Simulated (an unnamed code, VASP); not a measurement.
# VSeS (2H-VSSe monolayer) in two plane-wave programs, part 2 of 2

Aim: how closely do two programs agree when they are given the same cell, functional and k mesh? The structure shown is the end of the unnamed-code relaxation below.

VASP 6.6.1 and the unnamed code.

So far: Set-up; the unnamed code: relaxation, PBE with D3(BJ).

### Step 3. VASP: single point, PBE with D3(BJ)

Level of this step: PBE with D3(BJ), spin-polarised from a ferromagnetic start; plane waves and PAW (Se, V_sv, S) (VASP).

The same cell, functional, mesh and smearing now go to VASP, with its own data sets.

Lines of VASP's logs that name or quote its potential files are left out.

Contents of INCAR:

```
SYSTEM = VSeS
PREC = Accurate
ENCUT = 400
EDIFF = 1E-06
NELM = 200
ISMEAR = -1
SIGMA = 0.05
LREAL = .FALSE.
ALGO = Normal
GGA = PE
IVDW = 12
NBANDS = 21
ISPIN = 2
MAGMOM = -0.05 0.75 -0
LASPH = .TRUE.
LMAXMIX = 4
LORBIT = 11
LWAVE = .FALSE.
LCHARG = .FALSE.
ISIF = 2
LDIPOL = .TRUE.
IDIPOL = 3
DIPOL = 0.5 0.5 0.501
LVHAR = .TRUE.
GGA_COMPAT = .FALSE.
NELMDL = -8
KPAR = 2
```

Contents of POSCAR:

```
VSeS
1.0
    3.2188412086      0.0000000000      0.0000000000
   -1.6094206043      2.7875982574      0.0000000000
    0.0000000000      0.0000000000     37.7660927913
Se V S
1 1 1
Direct
    0.3333333333      0.6666666667      0.4590762108
    1.0000000000      0.0000000000      0.5031080478
    0.3333333333      0.6666666667      0.5407915720
```

Contents of KPOINTS:

```
Automatic mesh
0
Gamma
12 12 1
0 0 0
```

Potentials, in the order of the species: Se, V_sv and S (PBE family, release 64).

The run is started by

```sh
> mpirun -np 2 vasp_std
```

Numbers of over 12 decimals in the logs are rounded to 6 here.

The log of the run:

```text
[banner, memory and clock lines left out]
running    2 mpi-ranks, on    1 nodes
 distrk:  each k-point on    1 cores,    2 groups
 distr:  one band on    1 cores,    1 groups

 POSCAR found type information on POSCAR SeV S
 POSCAR found :  3 types and       3 ions
 LDA part: xc-table for (Slater+PW92), standard interpolation
 POSCAR, INCAR and KPOINTS ok, starting setup
 FFT: planning ... GRIDC
 FFT: planning ... GRID_SOFT
 FFT: planning ... GRID
 WAVECAR not read
 entering main loop
       N       E                     dE             d eps       ncg     rms          rms(c)
DAV:   1     0.136824786462E+03    0.13682E+03   -0.10750E+04  2172   0.682E+02
DAV:   2    -0.965287414770E+01   -0.14648E+03   -0.14086E+03  2222   0.198E+02
DAV:   3    -0.218059371746E+02   -0.12153E+02   -0.12021E+02  1992   0.518E+01
DAV:   4    -0.220608086767E+02   -0.25487E+00   -0.25450E+00  2061   0.858E+00
DAV:   5    -0.220652862660E+02   -0.44776E-02   -0.44773E-02  2058   0.111E+00
DAV:   6    -0.220654444582E+02   -0.15819E-03   -0.15819E-03  2162   0.195E-01
DAV:   7    -0.220654510909E+02   -0.66327E-05   -0.66327E-05  2105   0.349E-02
DAV:   8    -0.220654514314E+02   -0.34047E-06   -0.34087E-06  1797   0.723E-03    0.223E+01
DAV:   9    -0.247175188094E+02   -0.26521E+01   -0.70825E+01  1721   0.494E+01    0.253E+01
DAV:  10    -0.215812165971E+02    0.31363E+01   -0.12057E+02  2114   0.686E+01    0.141E+01
DAV:  11    -0.193902232369E+02    0.21910E+01   -0.56708E+00  1781   0.149E+01    0.644E+00
DAV:  12    -0.188690451860E+02    0.52118E+00   -0.12778E+00  1927   0.701E+00    0.218E+00
DAV:  13    -0.188322061140E+02    0.36839E-01   -0.20816E-01  1991   0.267E+00    0.111E+00
DAV:  14    -0.188624107078E+02   -0.30205E-01   -0.23723E-01  1878   0.297E+00    0.149E+00
[...]
DAV:  34    -0.189958468437E+02   -0.26363E-03   -0.71574E-06  1757   0.201E-02    0.319E-03
DAV:  35    -0.189958884932E+02   -0.41649E-04   -0.81375E-07  1513   0.581E-03    0.920E-04
DAV:  36    -0.189959110728E+02   -0.22580E-04   -0.26494E-07  1510   0.220E-03    0.151E-03
DAV:  37    -0.189959208970E+02   -0.98241E-05   -0.12858E-07  1446   0.156E-03    0.937E-04
DAV:  38    -0.189959243459E+02   -0.34489E-05   -0.47362E-08  1357   0.122E-03    0.456E-04
DAV:  39    -0.189959274788E+02   -0.31328E-05   -0.10608E-07  1347   0.186E-03    0.614E-04
DAV:  40    -0.189959290601E+02   -0.15814E-05   -0.25763E-08  1290   0.793E-04    0.374E-04
DAV:  41    -0.189959295255E+02   -0.46532E-06   -0.67545E-09  1283   0.398E-04
   1 F= -.19931606E+02 E0= -.19927581E+02  d E =-.804841E-02  mag=     0.9171
```

OUTCAR, selected parts (step 3):

```text
ion  position               nearest neighbor table
   1  0.333  0.667  0.459-   2 2.49   2 2.49   2 2.49
   2  0.000  0.000  0.503-   3 2.34   3 2.34   3 2.34   1 2.49   1 2.49   1 2.49
   3  0.333  0.667  0.541-   2 2.34   2 2.34   2 2.34

  LATTYP: Found a hexagonal cell.
 ALAT       =     3.2188412086
 C/A-ratio  =    11.7328225730

 Subroutine GETGRP returns: Found  6 space group operations
 (whereof  6 operations were pure point group operations)

The static configuration has the point symmetry C_3v.

 Found     19 irreducible k-points:

   k-points           NKPTS =     19   k-points in BZ     NKDIM =     19   number of bands    NBANDS=     21

   dimension x,y,z NGX =    24 NGY =   24 NGZ =  250
   dimension x,y,z NGXF=    48 NGYF=   48 NGZF=  500

   ENCUT  =  400.0 eV  29.40 Ry    5.42 a.u.   5.25  5.25 61.59*2*pi/ulx,y,z

   NELECT =      25.0000    total number of electrons

 k-points in reciprocal lattice and weights: Automatic mesh
   0.00000000  0.00000000  0.00000000       0.007
   0.08333333  0.00000000  0.00000000       0.042
   0.16666667  0.00000000  0.00000000       0.042
   0.25000000  0.00000000  0.00000000       0.042
   0.33333333  0.00000000  0.00000000       0.042
   0.41666667 -0.00000000  0.00000000       0.042
   0.50000000  0.00000000  0.00000000       0.021
   0.08333333  0.08333333  0.00000000       0.042
   0.16666667  0.08333333  0.00000000       0.083
[...]
0.33333333  0.25000000  0.00000000       0.083
   0.33333333  0.33333333  0.00000000       0.014

 dipolmoment           0.000000      0.000000      0.019596 electrons x Angstroem

 average (electrostatic) potential at core
       1 -61.7863       2 -84.3778       3 -95.0308

 E-fermi :  -3.7262

 spin component 1
 k-point     1 :       0.0000    0.0000    0.0000
  band No.  band energies     occupation
    ...
      8      -5.8694      1.00000
      9      -5.8694      1.00000
     10      -5.5106      1.00000
     11      -4.5506      1.00000
     12      -4.5506      1.00000
     13      -3.6716      0.25138
     14      -1.1490      0.00000
     15      -1.1490      0.00000
     16      -0.8412      0.00000
     17      -0.8412      0.00000
    ...

 k-point     2 :       0.0833    0.0000    0.0000
  band No.  band energies     occupation
    ...
      8      -6.1368      1.00000
      9      -5.8299      1.00000
     10      -5.5482      1.00000
     11      -4.6537      1.00000
     12      -4.6102      1.00000
     13      -3.7085      0.41227
     14      -1.3686      0.00000
     15      -1.2837      0.00000
     16      -1.1603      0.00000
     17      -0.9039      0.00000
    ...

 k-point     3 :       0.1667    0.0000    0.0000
  band No.  band energies     occupation
    ...
      9      -5.8705      1.00000
     10      -5.7572      1.00000
     11      -4.8581      1.00000
     12      -4.8150      1.00000
     13      -3.8831      0.95842
     14      -2.0030      0.00000
     15      -1.5936      0.00000
     16      -1.4743      0.00000
     17      -0.7864      0.00000
     18       1.6148      0.00000
    ...

 k-point     4 :       0.2500    0.0000    0.0000
  band No.  band energies     occupation
    ...
      9      -6.6086      1.00000
     10      -5.8002      1.00000
     11      -5.0574      1.00000
     12      -4.9208      1.00000
     13      -4.2109      0.99994
     14      -2.3302      0.00000
     15      -1.9106      0.00000
     16      -1.5061      0.00000
     17      -0.6099      0.00000
     18       2.2024      0.00000
    ...

 k-point     5 :       0.3333    0.0000    0.0000
  band No.  band energies     occupation
    ...
      9      -7.4931      1.00000
     10      -5.9843      1.00000
     11      -5.1904      1.00000
     12      -4.7773      1.00000
     13      -4.4687      1.00000
     14      -2.3858      0.00000
     15      -2.2904      0.00000
     16      -1.1688      0.00000
     17      -0.4837      0.00000
     18       2.6623      0.00000
    ...

 k-point     6 :       0.4167   -0.0000    0.0000
  band No.  band energies     occupation
    ...
      9      -7.4855      1.00000
     10      -6.1487      1.00000
     11      -5.2331      1.00000
     12      -4.6075      1.00000
     13      -4.4969      1.00000
     14      -2.5398      0.00000
     15      -2.3804      0.00000
     16      -0.8241      0.00000
     17      -0.4174      0.00000
     18       1.9102      0.00000
    ...

 Edisp (eV)   -0.93568

  Total      -0.11125    -0.11125    -0.07848     0.00000     0.00000    -0.00000
  in kB      -0.52599    -0.52599    -0.37107     0.00000     0.00000    -0.00000
  external pressure =       -0.47 kB  Pullay stress =        0.00 kB

  energy-cutoff  :      400.00
  volume of cell :      338.87
      direct lattice vectors                 reciprocal lattice vectors
     3.218841209  0.000000000  0.000000000     0.310670808  0.179365875  0.000000000
    -1.609420604  2.787598257  0.000000000     0.000000000  0.358731750  0.000000000
     0.000000000  0.000000000 37.766092791     0.000000000  0.000000000  0.026478778

 POSITION                                       TOTAL-FORCE (eV/Angst)
 -----------------------------------------------------------------------------------
     -0.00000      1.85840     17.33751        -0.000000      0.000000     -0.029870
      0.00000      0.00000     19.00043         0.000000     -0.000000      0.012376
     -0.00000      1.85840     20.42358        -0.000000      0.000000      0.017494
 -----------------------------------------------------------------------------------
    total drift:                                0.000000     -0.000000      0.000001

  FREE ENERGIE OF THE ION-ELECTRON SYSTEM (eV)
  ---------------------------------------------------
  free  energy   TOTEN  =       -19.9316056994 eV

  energy  without entropy=      -19.9235572861  energy(sigma->0) =      -19.92758149

 vacuum level on the upper side and lower side of the slab         2.036         1.641

 total charge
# of ion       s       p       d       tot
------------------------------------------
    1        1.484   2.320   0.051   3.855
    2        2.244   6.231   3.072  11.547
    3        1.361   2.353   0.000   3.714
--------------------------------------------------
tot          5.089  10.904   3.123  19.116

 magnetization (x)
# of ion       s       p       d       tot
------------------------------------------
    1       -0.001  -0.057   0.003  -0.054
    2        0.010   0.013   0.829   0.851
    3       -0.000  -0.013   0.000  -0.014
--------------------------------------------------
tot          0.008  -0.057   0.832   0.783

[... 6 further parts left out ...]
```

### Step 4. Side by side

Known differences besides the potentials themselves: VASP starts from the moments at which the unnamed code ended; the unnamed code cuts the interaction across the vacuum, VASP repeats the sheet with a dipole correction (LDIPOL); the data sets hold 35 valence electrons in the unnamed code (on its default PAW (the set named soft_2) files) and 25 in VASP; the cutoff is 420 eV in the unnamed code and 400 eV in VASP; site moments are counted in spheres of each program's own size. Total energies have different zeros and are not compared.

The two programs side by side:

```csv
quantity,unnamed code,VASP,difference
total moment (μB),0.91,0.92,0.00
moment on V2 (μB),0.75,0.85,-0.10
moment on Se1 (μB),-0.05,-0.05,+0.01
```

The largest component of a force difference here is 30 meV/Å. Where the cell holds vacuum, a pressure given here is an average over it and none of the material.

### Step 5. Other set-ups

Further runs change the set-up of one program: the unnamed code's method, potentials or start, or VASP's data sets, cutoff or form of LDA. The table gives the unnamed code less VASP for each quantity, since a change that brings one quantity closer may part another.

```
                                                             run  r.m.s. force difference (meV/Å)  total moment (μB)
                                                        as above                               12            -0.0028
VASP with the data sets Se_sv_GW, V and S and a cutoff of 620 eV                               13             -0.018
```

### Step 6. Summary of results

* r.m.s. force difference (single point, PBE with D3(BJ)): 12 meV/Å

The r.m.s. force difference is 12 meV/Å (single point, PBE with D3(BJ)), at about the 12 meV/Å picked in this series as the mark of a large difference. The data sets hold unlike numbers of valence electrons (35 in the unnamed code and 25 in VASP), so part of the differences may come from the potentials. Single point, PBE with D3(BJ), VASP with the data sets Se_sv_GW, V and S and a cutoff of 620 eV: the difference in total moment goes from -0.0028 to -0.018 μB. How closely two codes agree says nothing of how well the functional describes the real material.

[Lines on the potential files, build, host, timing and source positions are cut from VASP's logs without a mark.]

[Logs are printed without paths, hosts, clocks, repeated set-up lines and the standing remarks that a program may print on its own settings, such as how far it seeks lower states.]

[Hosts, paths, dates, database ids (printed as entryN), source tags and the programs' standing remarks are cut or masked in the printed files.]

[VASP runs that did not converge can be left out without a line of their own.]
